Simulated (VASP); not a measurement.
These are LDA (Ceperley-Alder, Perdew-Zunger), VASP's LDA PAW potentials (set 64) (plane waves; VASP) values and carry that method's errors.

VASP ran on this input.

**INCAR**
```
! general
SYSTEM   =  Li2Se
PREC     =  Accurate
ENCUT    =  520
LREAL    =  F
LASPH    =  T

! electronic loop
EDIFF    =  1E-6
NELM     =  100
ALGO     =  Normal
LMAXMIX  =  4

! smearing
ISMEAR   =  0
SIGMA    =  0.05

! ions
IBRION   =  2
NSW      =  60
ISIF     =  3
EDIFFG   =  -0.01

! output
LWAVE    =  F
LCHARG   =  F
```

POSCAR:
```
Li2Se
1
    0.0000000000     3.0000000000     3.0000000000
    3.0000000000     0.0000000000     3.0000000000
    3.0000000000     3.0000000000     0.0000000000
Li Se
2 1
Direct
  0.2500000000   0.2500000000   0.2500000000
  0.7500000000   0.7500000000   0.7500000000
  0.0000000000   0.0000000000   0.0000000000
```

**KPOINTS**
```
Automatic mesh
0
Gamma
7 7 7
0 0 0
```

POTCAR, in this order: Li_sv Se (LDA.64 set). Program: vasp_std.

Output

File OUTCAR:
```
 ion  position               nearest neighbor table
   1  0.250  0.250  0.250-   3 2.60   3 2.60   3 2.60   3 2.60
   2  0.750  0.750  0.750-   3 2.60   3 2.60   3 2.60   3 2.60
   3  0.000  0.000  0.000-   2 2.60   2 2.60   2 2.60   1 2.60   2 2.60   1 2.60   1 2.60   1 2.60
  LATTYP: Found a face centered cubic cell.
 ALAT       =     6.0000000000
 Subroutine PRICEL returns:
 Original cell was already a primitive cell.
 Subroutine GETGRP returns: Found 48 space group operations
The static configuration has the point symmetry O_h .
The dynamic configuration has the point symmetry O_h .
 Subroutine INISYM returns: Found 48 space group operations
 Subroutine IBZKPT returns following result:
 Found     20 irreducible k-points:

 Following reciprocal coordinates:
            Coordinates               Weight
  0.000000  0.000000  0.000000      1.000000
  0.142857  0.000000  0.000000      8.000000
  0.285714  0.000000  0.000000      8.000000
  0.428571  0.000000  0.000000      8.000000
  0.142857  0.142857  0.000000      6.000000
  0.285714  0.142857  0.000000     24.000000
  0.428571  0.142857  0.000000     24.000000
 -0.428571  0.142857  0.000000     24.000000
 -0.285714  0.142857  0.000000     24.000000
 -0.142857  0.142857  0.000000     12.000000
  0.285714  0.285714  0.000000      6.000000
  0.428571  0.285714  0.000000     24.000000
 -0.428571  0.285714  0.000000     24.000000
 -0.285714  0.285714  0.000000     12.000000
  0.428571  0.428571  0.000000      6.000000
 -0.428571  0.428571  0.000000     12.000000
  0.428571  0.285714  0.142857     24.000000
 -0.428571  0.285714  0.142857     48.000000
 -0.428571  0.428571  0.142857     24.000000
 -0.285714  0.428571  0.142857     24.000000
   k-points           NKPTS =     20   k-points in BZ     NKDIM =     20   number of bands    NBANDS=     10
   number of dos      NEDOS =    301   number of ions     NIONS =      3
   total plane-waves  NPLWV =  32768
   dimension x,y,z NGX =    32 NGY =   32 NGZ =   32
   dimension x,y,z NGXF=    64 NGYF=   64 NGZF=   64
   ions per type =               2   1
   PREC   = accura    normal or accurate (medium, high low for compatibility)
   ISTART =      0    job   : 0-new  1-cont  2-samecut
   ICHARG =      2    charge: 1-file 2-atom 10-const
   ISPIN  =      1    spin polarized calculation?
   LNONCOLLINEAR =      F non collinear calculations
   LSORBIT =      F    spin-orbit coupling
   INIWAV =      1    electr: 0-lowe 1-rand  2-diag
   ENCUT  =  520.0 eV  38.22 Ry    6.18 a.u.   7.89  7.89  7.89*2*pi/ulx,y,z
   NELM   =    100;   NELMIN=  2; NELMDL= -5     # of ELM steps
   EDIFF  = 0.1E-05   stopping-criterion for ELM
   LREAL  =      F    real-space projection
   NLSPLINE    = F    spline interpolate recip. space projectors
   LMAXMIX     =    4 max onsite mixed and CHGCAR
   VOSKOWN=      0    Vosko Wilk Nusair interpolation
   EDIFFG = -.1E-01   stopping-criterion for IOM
   NSW    =     60    number of steps for IOM
   NBLOCK =      1;   KBLOCK =     60    inner block; outer block
   IBRION =      2    ionic relax: 0-MD 1-quasi-New 2-CG
   NFREE  =      1    steps in history (QN), initial steepest desc. (CG)
   ISIF   =      3    stress and relaxation
   ISYM   =      2    0-nonsym 1-usesym 2-fastsym
   TEIN   =    0.0    initial temperature
   TEBEG  =    0.0;   TEEND  =   0.0 temperature during run
   SMASS  =  -3.00    Nose mass-parameter (am)
   PSTRESS=    0.0 pullay stress
   NELECT =      12.0000    total number of electrons
   EFERMI =   0.00;   METHOD = LEGACY
   ISMEAR =     0;   SIGMA  =   0.05  broadening in eV -4-tet -1-fermi 0-gaus
   IALGO  =     38    algorithm
   LDIAG  =      T    sub-space diagonalisation (order eigenvalues)
   IMIX   =      4    mixing-type and parameters
     AMIX     =   0.40;   BMIX     =  1.00
...
```

**OSZICAR**
```
       N       E                     dE             d eps       ncg     rms          rms(c)
DAV:   1     0.346732014124E+02    0.34673E+02   -0.54941E+03   400   0.115E+03
DAV:   2    -0.638907022557E+01   -0.41062E+02   -0.39766E+02   512   0.184E+02
DAV:   3    -0.121390451705E+02   -0.57500E+01   -0.57336E+01   676   0.541E+01
DAV:   4    -0.123809777610E+02   -0.24193E+00   -0.24174E+00   588   0.122E+01
DAV:   5    -0.123846831006E+02   -0.37053E-02   -0.37049E-02   588   0.153E+00    0.278E+00
DAV:   6    -0.121812736824E+02    0.20341E+00   -0.35370E-01   424   0.252E+00    0.169E+00
DAV:   7    -0.121503027131E+02    0.30971E-01   -0.14382E-01   556   0.171E+00    0.709E-01
DAV:   8    -0.121497320632E+02    0.57065E-03   -0.12873E-02   468   0.817E-01    0.197E-01
DAV:   9    -0.121495972518E+02    0.13481E-03   -0.99028E-04   552   0.171E-01    0.111E-01
DAV:  10    -0.121496680163E+02   -0.70764E-04   -0.84043E-05   454   0.705E-02    0.370E-02
DAV:  11    -0.121496677596E+02    0.25668E-06   -0.75266E-06   566   0.229E-02
   1 F= -.12149668E+02 E0= -.12149668E+02  d E =-.121497E+02
       N       E                     dE             d eps       ncg     rms          rms(c)
DAV:   1    -0.122317152381E+02   -0.82047E-01   -0.10974E+00   416   0.781E+00    0.147E+00
DAV:   2    -0.121861711376E+02    0.45544E-01   -0.15714E-01   458   0.319E+00    0.780E-01
DAV:   3    -0.121762723390E+02    0.98988E-02   -0.33248E-02   428   0.106E+00    0.354E-01
DAV:   4    -0.121755089129E+02    0.76343E-03   -0.20393E-03   648   0.319E-01    0.111E-01
DAV:   5    -0.121754543362E+02    0.54577E-04   -0.40417E-04   708   0.135E-01    0.546E-02
DAV:   6    -0.121754380355E+02    0.16301E-04   -0.29543E-05   566   0.463E-02    0.100E-02
DAV:   7    -0.121754382311E+02   -0.19558E-06   -0.67690E-06   472   0.180E-02
   2 F= -.12175438E+02 E0= -.12175438E+02  d E =-.257705E-01
       N       E                     dE             d eps       ncg     rms          rms(c)
DAV:   1    -0.122178287083E+02   -0.42391E-01   -0.70439E-01   410   0.632E+00    0.118E+00
DAV:   2    -0.121891858521E+02    0.28643E-01   -0.10116E-01   458   0.256E+00    0.632E-01
DAV:   3    -0.121826449656E+02    0.65409E-02   -0.21739E-02   428   0.865E-01    0.283E-01
DAV:   4    -0.121821615456E+02    0.48342E-03   -0.12936E-03   638   0.254E-01    0.909E-02
DAV:   5    -0.121821250965E+02    0.36449E-04   -0.25930E-04   726   0.109E-01    0.444E-02
DAV:   6    -0.121821137144E+02    0.11382E-04   -0.20357E-05   636   0.391E-02    0.799E-03
DAV:   7    -0.121821138132E+02   -0.98723E-07   -0.38373E-06   394   0.136E-02
   3 F= -.12182114E+02 E0= -.12182114E+02  d E =-.324461E-01
```

**OUTCAR**
```
------------------------ aborting loop because EDIFF is reached ----------------------------------------
  FORCE on cell =-STRESS in cart. coord.  units (eV):
  Direction    XX          YY          ZZ          XY          YZ          ZX
  --------------------------------------------------------------------------------------
  Total       -0.0058905     -0.0058905     -0.0058905      0.0000000      0.0000000      0.0000000
  in kB       -0.1883207     -0.1883207     -0.1883207      0.0000000      0.0000000      0.0000000
  external PRESSURE =      -0.1883207 kB  Pullay stress =       0.0000000 kB
  volume of cell :       50.11
      direct lattice vectors                 reciprocal lattice vectors
    -0.000000000  2.926253027  2.926253027    -0.170866974  0.170866974  0.170866974
     2.926253027  0.000000000  2.926253027     0.170866974 -0.170866974  0.170866974
     2.926253027  2.926253027  0.000000000     0.170866974  0.170866974 -0.170866974
 POSITION                                       TOTAL-FORCE (eV/Angst)
 -----------------------------------------------------------------------------------
      1.46313      1.46313      1.46313         0.000000      0.000000      0.000000
      4.38938      4.38938      4.38938        -0.000000     -0.000000     -0.000000
      0.00000      0.00000      0.00000        -0.000000      0.000000     -0.000000
 -----------------------------------------------------------------------------------
    total drift:                                0.000000     -0.000000      0.000000
  FREE ENERGIE OF THE ION-ELECTRON SYSTEM (eV)
  ---------------------------------------------------
  free  energy   TOTEN  =       -12.1821138132 eV

  energy  without entropy=      -12.1821138132  energy(sigma->0) =      -12.18211381

 reached required accuracy - stopping structural energy minimisation
```
(Selected blocks of OUTCAR.)

### CONTCAR
```
Li2Se
   1.00000000000000
    -0.0000000000000000    2.9262530270331943    2.9262530270331943
     2.9262530270331943    0.0000000000000000    2.9262530270331943
     2.9262530270331943    2.9262530270331943    0.0000000000000000
  Li              Se
     2     1
Direct
     0.2500000000000000    0.2500000000000000    0.2500000000000000
     0.7500000000000000    0.7500000000000000    0.7500000000000000
     0.0000000000000000    0.0000000000000000    0.0000000000000000
```

**OUTCAR**
```
 val. band max:        1.4455563569   @ k =   0.0000   0.0000   0.0000

 cond. band min:       4.3291642670   @ k =   0.4286   0.4286   0.0000


 Fermi energy:         1.6960449123

 k-point     1 :       0.0000    0.0000    0.0000
  band No.  band energies     occupation
      1     -42.1751      2.00000
      2     -42.1379      2.00000
      3     -10.1833      2.00000
      4       1.4456      2.00000
      5       1.4456      2.00000
      6       1.4456      2.00000
      7       4.9926      0.00000
      8       6.9415      0.00000
      9       6.9415      0.00000
     10       6.9415      0.00000

 k-point     2 :       0.1429    0.0000    0.0000
  band No.  band energies     occupation
      1     -42.1731      2.00000
      2     -42.1395      2.00000
      3     -10.1125      2.00000
      4       0.5475      2.00000
      5       1.3088      2.00000
      6       1.3088      2.00000
      7       5.5864      0.00000
      8       7.2532      0.00000
      9       7.2532      0.00000
     10       7.5264      0.00000

 k-point     3 :       0.2857    0.0000    0.0000
  band No.  band energies     occupation
      1     -42.1676      2.00000
      2     -42.1444      2.00000
      3      -9.9414      2.00000
      4      -0.8090      2.00000
      5       1.0464      2.00000
      6       1.0464      2.00000
      7       6.2612      0.00000
      8       7.5283      0.00000
      9       7.5283      0.00000
     10       8.7354      0.00000

 k-point     4 :       0.4286    0.0000    0.0000
  band No.  band energies     occupation
      1     -42.1599      2.00000
      2     -42.1517      2.00000
      3      -9.7897      2.00000
      4      -1.6466      2.00000
      5       0.8683      2.00000
      6       0.8683      2.00000
      7       6.6832      0.00000
      8       7.3370      0.00000
      9       7.3370      0.00000
     10       9.4507      0.00000

 k-point     5 :       0.1429    0.1429    0.0000
...
```

Energy and stress use the plane-wave basis of the starting cell.

The compound is Li2Se in the antifluorite structure. This run relaxes it. Symmetry was kept, so distortions that lower it aren't found.
